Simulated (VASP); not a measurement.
Calculation: PBEsol GGA, VASP's PBE PAW potentials (set 64) (plane waves; VASP). For the alloy's cell: Settings: 400 eV cut-off, 5×5×5 Γ-centred mesh, tetrahedra with Blöchl corrections, potentials In_d As Ga_d.

```
end member          E (eV/atom)  V (Å³/atom)  gap (eV)
------------------  -----------  -----------  --------
GaAs (zinc blende)      -4.5444        22.63      0.44
InAs (zinc blende)      -4.2451        28.24      0.00
```

An ordered cell with a fraction 0.25 of the second end member relaxes to

Ga3InAs4 has the cubic space group P-43m (No. 215), Pearson symbol cP8. Lattice parameters: a = 5.7649 Å, b = 5.7649 Å, c = 5.7649 Å, α = 90.00°, β = 90.00°, γ = 90.00°. In on 1a is surrounded by 4 As at 2.592 Å (tetrahedral). As on 4e is coordinated by 3 Ga at 2.466 Å and 1 In at 2.592 Å (tetrahedral). Ga on 3c sees 4 As at 2.466 Å (tetrahedral). (Neighbours: up to the widest gap in distance over summed covalent radii, below 1.35, at either atom; cation-cation and far metal-metal contacts left out.)

Unless said otherwise, spin-orbit coupling is left out, though it shifts the bands of the heavy elements here.

Problem. Estimate the mixing energy, the deviation from a linear volume and the gap.

Solution. Its energy is -4.4523 eV/atom, so the mixing energy is 17 meV/atom. The volume of 23.95 Å³/atom lies -0.3 % from the linear mean. The cell is gapped, 0.10 eV.
